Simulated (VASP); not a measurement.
Given:

```
Be
1.0
    1.14500    -1.98320     0.00000
    1.14500     1.98320     0.00000
    0.00000     0.00000     3.58000
Be
2
Cartesian
  1.26500   0.71107   0.89500
  1.14500  -0.66107   2.68500
```

Calculation: PBE GGA, VASP's PBE PAW potentials (set 64) (plane waves; VASP). Run with 400 eV cut-off, 14×14×8 Γ-centred mesh, first-order Methfessel-Paxton smearing of 0.10 eV, potentials Be.

Energy and stress use the plane-wave basis of the starting cell.

Q: The ions, cell shape and volume are relaxed. Predict the relaxed structure.

A: 
```
Be
1.0
    1.13000    -1.95883     0.00000
    1.13654     1.96263     0.00000
    0.00000     0.00000     3.56277
Be
2
Direct
  0.35388   0.70013   0.25000
  0.68592   0.36487   0.75000
```
Space group P6_3/mmc (194), at a tolerance of 0.03 Å.

Q: How do energy and volume change from the first to the last step?

A: The energy (σ→0) changes by -17.4 meV/atom and the volume by -2.6 %, in 22 ionic steps.

The compound is Be in the hcp structure. In the starting cell atoms are displaced from their ideal sites. This run relaxes it. Symmetry was kept, so distortions that lower it aren't found.
